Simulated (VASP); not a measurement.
OSZICAR of a VASP run on CdS (zinc blende):

OSZICAR:
```
       N       E                     dE             d eps       ncg     rms          rms(c)
DAV:   1     0.114386183059E+03    0.11439E+03   -0.95156E+03   786   0.127E+03
DAV:   2    -0.295699994158E+01   -0.11734E+03   -0.11250E+03   829   0.307E+02
DAV:   3    -0.749862807270E+01   -0.45416E+01   -0.45241E+01   944   0.641E+01
DAV:   4    -0.752958553980E+01   -0.30957E-01   -0.30952E-01   824   0.529E+00
DAV:   5    -0.752996487417E+01   -0.37933E-03   -0.37932E-03   919   0.577E-01    0.140E+01
DAV:   6    -0.701305628081E+01    0.51691E+00   -0.99382E-01  1116   0.173E+01    0.101E+01
DAV:   7    -0.697775890021E+01    0.35297E-01   -0.28472E-01   794   0.463E+00    0.371E+00
DAV:   8    -0.697287769779E+01    0.48812E-02   -0.36266E-02   799   0.311E+00    0.458E-01
DAV:   9    -0.697237156834E+01    0.50613E-03   -0.45957E-03   894   0.132E+00    0.851E-02
DAV:  10    -0.697232354817E+01    0.48020E-04   -0.33726E-04   869   0.355E-01    0.419E-02
DAV:  11    -0.697232861687E+01   -0.50687E-05   -0.34587E-05   849   0.596E-02    0.153E-02
DAV:  12    -0.697232875146E+01   -0.13459E-06   -0.17148E-05  1022   0.751E-02    0.959E-03
DAV:  13    -0.697232777902E+01    0.97244E-06   -0.42483E-06   794   0.380E-02
   1 F= -.20087247E+01 E0= -.20087247E+01  d E =-.200872E+01
```

Problem. Which electronic solver shows in the log?

Solution. It is blocked Davidson (ALGO = Normal, or the opening steps of other solvers). The INCAR had ALGO = Normal.

Problem. Can the final energy be trusted as converged?

Solution. The run converged. It stopped with EDIFF = 1E-6, NELM = 100, NSW = 40 and EDIFFG = -0.02 after 1 ionic step (LDA (Ceperley-Alder, Perdew-Zunger), plane waves, VASP's LDA PAW potentials (set 64)).

The compound is CdS in the zinc blende structure, a metastable form; wurtzite is the usual one at ambient pressure, and rock salt takes over under compression. This run relaxes the cell under an external pressure of 20 GPa (PSTRESS = 200, in kbar), so F and E0 in the last line are enthalpies, with the pressure-volume term included. The energy itself is the -6.972 eV of the last electronic step.
